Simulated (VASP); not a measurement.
Si (diamond): the PBEsol highest Γ mode (no LO-TO splitting) against the volume, with the cell scaled uniformly; PBEsol's own equilibrium is at 20.075 Å³/atom. VASP (PAW), 400 eV cut-off, 14×14×14 Γ-centred mesh, Gaussian smearing of 0.010 eV, potentials Si.  Fit ln ω as a straight line in ln V.

```csv
V (Å³/atom),ln(ω/cm⁻¹)
17.666,6.3581
18.268,6.3249
18.871,6.2927
19.473,6.2615
20.075,6.2313
20.678,6.2018
```

Q: Fit the rows as the text says and predict the value at 21.28.

A: The slope is -0.99, a mode Grüneisen parameter of 0.99. The line misses the rows by up to 0.0001 and gives 6.1734 at 21.28. The run gave 6.1732, -0.0002 from the line.

Left out are failed runs and those whose mesh is unfit for this quantity.

The compound is Si in the diamond structure.
